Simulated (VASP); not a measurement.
# CrSO in VASP: single point with PBE

Aim: the single point of CrSO with PBE.

All numbers are computed with VASP 6.6.1; they aren't measurements. Logs are shortened: lines on timing, memory, paths and dates and some standing lists are left out, and cuts for length are marked.

## 1. The cell of the first run

The cell holds a slab with vacuum, 6 atoms: a = 2.813 Å, b = 2.813 Å, c = 40.340 Å, α = 90.00°, β = 90.00°, γ = 120.00°.

## 2. Single point, PBE

INCAR reads:

```
ALGO = Normal
DIPOL = 0.5 0.5 0.279
EDIFF = 1E-6
ENCUT = 520
GGA = PE
IDIPOL = 3
ISIF = 2
ISMEAR = -1
LASPH = T
LCHARG = F
LDIPOL = T
LREAL = F
LWAVE = F
NBANDS = 33
NELM = 60
PREC = Accurate
SIGMA = 0.05
```

KPOINTS reads:

```
k-points
0
Gamma
  12 12 1
```

POSCAR reads:

```
CrSO
1.0
    2.8126821101      0.0000000000      0.0000000000
   -1.4063410551      2.4358541602      0.0000000000
    0.0000000000      0.0000000000     40.3397822705
S Cr O
2 2 2
Direct
    0.3333333333      0.6666666667      0.1766399119
    0.0000000000      0.0000000000      0.3113757450
    0.0000000000      0.0000000000      0.2152172233
    0.3333333333      0.6666666667      0.3501469568
    0.3333333333      0.6666666667      0.2418308119
    0.0000000000      0.0000000000      0.3764171064
```

Potentials or basis: VASP PAW PBE potentials, release 64 (S, Cr_pv, O).

Run with:

```bash
$ cat potpaw_PBE.64/S/POTCAR potpaw_PBE.64/Cr_pv/POTCAR potpaw_PBE.64/O/POTCAR > POTCAR
$ mpirun -np 1 vasp_std > vasp.out
```

OUTCAR:

```text
EDIFF = 1E-6
   ENCUT = 520
   GGA = PE
   ISIF = 2
   ISMEAR = -1
   LASPH = T
   LREAL = F
   NELM = 60
   PREC = Accurate

 ion  position               nearest neighbor table
   1  0.333  0.667  0.177-   3 2.25   3 2.25   3 2.25
   2  0.000  0.000  0.311-   4 2.25   4 2.25   4 2.25
   3  0.000  0.000  0.215-   5 1.95   5 1.95   5 1.95   1 2.25   1 2.25   1 2.25
   4  0.333  0.667  0.350-   6 1.94   6 1.94   6 1.94   2 2.25   2 2.25   2 2.25
   5  0.333  0.667  0.242-   3 1.95   3 1.95   3 1.95
   6  0.000  0.000  0.376-   4 1.94   4 1.94   4 1.94

  LATTYP: Found a hexagonal cell.
 ALAT       =     2.8126821101
 C/A-ratio  =    14.3421050412

  Lattice vectors:

 A1 = (   2.8126821101,   0.0000000000,   0.0000000000)
 A2 = (  -1.4063410551,   2.4358541602,   0.0000000000)
 A3 = (   0.0000000000,   0.0000000000,  40.3397822705)

Analysis of symmetry for initial positions (statically):
=====================================================================
 Subroutine PRICEL returns:
 Original cell was already a primitive cell.

 Routine SETGRP: Setting up the symmetry group for a
 hexagonal supercell.

 Subroutine GETGRP returns: Found  6 space group operations
 (whereof  6 operations were pure point group operations)
 out of a pool of 24 trial point group operations.

The static configuration has the point symmetry C_3v.

Analysis of symmetry for dynamics (positions and initial velocities):
=====================================================================
 Subroutine PRICEL returns:
 Original cell was already a primitive cell.

 Routine SETGRP: Setting up the symmetry group for a
 hexagonal supercell.

 Subroutine GETGRP returns: Found  6 space group operations
 (whereof  6 operations were pure point group operations)
 out of a pool of 24 trial point group operations.

The dynamic configuration has the point symmetry C_3v.

 Subroutine INISYM returns: Found  6 space group operations
 (whereof  6 operations are pure point group operations),
 and found     1 'primitive' translations

----------------------------------------------------------------------------------------

                                     Primitive cell

  volume of cell :     276.3793

  direct lattice vectors                    reciprocal lattice vectors
     2.812682110  0.000000000  0.000000000     0.355532535  0.205266805  0.000000000
    -1.406341055  2.435854160  0.000000000     0.000000000  0.410533609  0.000000000
[... 97 lines left out ...]
   PSTRESS=    0.0 pullay stress
   NELECT =      48.0000    total number of electrons
   NUPDOWN=      -1.0000    fix difference up-down
   EMIN   =  10.00;   EMAX   =-10.00  energy-range for DOS
   EFERMI =   0.00;   METHOD = LEGACY
   ISMEAR =    -1;   SIGMA  =   0.05  broadening in eV -4-tet -1-fermi 0-gaus
   EFERMI_NEDOS =   21; number of points for ismear=-14 and -15
   IALGO  =     38    algorithm
   IMIX   =      4    mixing-type and parameters
     AMIX     =   0.40;   BMIX     =  1.00
     AMIX_MAG =   1.60;   BMIX_MAG =  1.00
  volume/ion in A,a.u.               =      46.06       310.85
  Fermi-wavevector in a.u.,A,eV,Ry     =   0.913384  1.726046 11.350938  0.834270
  Thomas-Fermi vector in A             =   2.037889
   LORBIT       =      0    0 simple, 1 ext, 2 COOP (PROOUT), +10 PAW based schemes
   GGA     = PE    functional components
   LHFCALC =     F    Hartree Fock is set to
   AEXX    =    0.0000 exact exchange contribution
   IVDW    =     0    specifies the selected vdW correction
   LEPSILON=     F    determine dielectric tensor
   LRPA    =     F    only Hartree local field effects (RPA)
 non-spin polarized calculation
  energy-cutoff  :      520.00
  volume of cell :      276.38
 maximum number of plane-waves:      7489
 NGX is ok and might be reduce to    24
   NGX = 11   NGY = 11   NGZ =151

 dipolmoment           0.000000      0.000000     -0.004368 electrons x Angstroem

 number of electron      47.9999978 magnetization

 dipolmoment           0.000000      0.000000      0.107693 electrons x Angstroem

 Free energy of the ion-electron system (eV)
  ---------------------------------------------------
  ext. energy  EPLUGINS =         0.00000000
  ---------------------------------------------------
  free energy    TOTEN  =       -43.71486909 eV

  energy without entropy =      -43.70484472  energy(sigma->0) =      -43.70985691

 E-fermi :  -2.1958     XC(G=0):  -3.3301

 val. band max:       -2.2514007176   @ k =   0.3333   0.3333   0.0000
 cond. band min:      -2.1723713903   @ k =   0.0833  -0.0000   0.0000
 fundamental gap:      0.0790293274
 Fermi energy:        -2.1958342324

 k-point     1 :       0.0000    0.0000    0.0000
  band No.  band energies     occupation
      1     -46.5511      2.00000
      2     -46.3917      2.00000
      3     -46.3917      2.00000
      4     -46.1872      2.00000
      5     -45.9728      2.00000
      6     -45.9728      2.00000
[... 673 lines left out ...]
     32       0.6153      0.00000
     33       3.7719      0.00000

------------------------ aborting loop because EDIFF is reached ----------------------------------------

 vacuum level on the upper side and lower side of the slab       (xc-potential included)         1.285        -1.505

  FORCE on cell =-STRESS in cart. coord.  units (eV):
  Direction    XX          YY          ZZ          XY          YZ          ZX
  --------------------------------------------------------------------------------------
  -------------------------------------------------------------------------------------
  Total        1.6012115      1.6012115      1.0043429     -0.0000000      0.0000000      0.0000000
  in kB        9.2822617      9.2822617      5.8221998     -0.0000000      0.0000000      0.0000000
  external PRESSURE =       8.1289077 kB  Pullay stress =       0.0000000 kB

 VOLUME and BASIS-vectors are now :
 -----------------------------------------------------------------------------
  energy-cutoff  :      520.00
  volume of cell :      276.38
      direct lattice vectors                 reciprocal lattice vectors
     2.812682110  0.000000000  0.000000000     0.355532535  0.205266805  0.000000000
    -1.406341055  2.435854160  0.000000000     0.000000000  0.410533609  0.000000000
     0.000000000  0.000000000 40.339782271     0.000000000  0.000000000  0.024789425

 POSITION                                       TOTAL-FORCE (eV/Angst)
 -----------------------------------------------------------------------------------
     -0.00000      1.62390      7.12562         0.000000     -0.000000     -0.084017
      0.00000      0.00000     12.56083         0.000000     -0.000000      0.042529
      0.00000      0.00000      8.68182        -0.000000     -0.000000     -0.142491
     -0.00000      1.62390     14.12485        -0.000000      0.000000     -0.007069
     -0.00000      1.62390      9.75540         0.000000     -0.000000      0.077614
      0.00000      0.00000     15.18458        -0.000000     -0.000000      0.113433
 -----------------------------------------------------------------------------------
    total drift:                                0.000000      0.000000      0.001936

  FREE ENERGIE OF THE ION-ELECTRON SYSTEM (eV)
  ---------------------------------------------------
  free  energy   TOTEN  =       -43.7148690919 eV

  energy  without entropy=      -43.7048447227  energy(sigma->0) =      -43.70985691

 vacuum level on the upper side and lower side of the slab         4.806         1.999
```

OSZICAR:

```text
N       E                     dE             d eps       ncg     rms          rms(c)
DAV:   1     0.440510435087E+03    0.44051E+03   -0.24392E+04  1550   0.121E+03
DAV:   2     0.733894282038E+01   -0.43317E+03   -0.40140E+03  1477   0.324E+02
DAV:   3    -0.528699460778E+02   -0.60209E+02   -0.58883E+02  1522   0.116E+02
DAV:   4    -0.546639390705E+02   -0.17940E+01   -0.17847E+01  1494   0.208E+01
[... 22 lines left out ...]
DAV:  27    -0.437148572331E+02   -0.63172E-05   -0.34913E-07   930   0.560E-03    0.180E-03
DAV:  28    -0.437148625446E+02   -0.53115E-05   -0.20749E-07   740   0.250E-03    0.127E-03
DAV:  29    -0.437148667982E+02   -0.42537E-05   -0.98617E-08   786   0.147E-03    0.740E-04
DAV:  30    -0.437148681191E+02   -0.13208E-05   -0.27476E-08   696   0.747E-04    0.686E-04
DAV:  31    -0.437148690919E+02   -0.97277E-06   -0.25434E-08   699   0.887E-04
   1 F= -.43714869E+02 E0= -.43709857E+02  d E =-.100244E-01
```

Wall time 4 min (1 thread of Intel Xeon 6975P-C (Granite Rapids), shared host); peak memory 0.52 GiB.

What came out:

- Free energy: -43.7149 eV
- Largest force: 0.142 eV/Å
- Band gap on the k mesh: zero (bands 24 and 25 overlap by 0.19 eV)

Forces on the atoms (eV/Å):
```
S    0.000  0.000 -0.084
S    0.000  0.000  0.043
Cr   0.000  0.000 -0.142
Cr   0.000  0.000 -0.007
O    0.000  0.000  0.078
O    0.000  0.000  0.113
```

Caveat: the run has no spin polarisation; semilocal functionals often make such compounds metallic where correlation or magnetic order opens a gap, which also shifts bond lengths. With open d or f shells a metallic result of PBE can be an artefact of self-interaction; +U or a hybrid may open a gap.
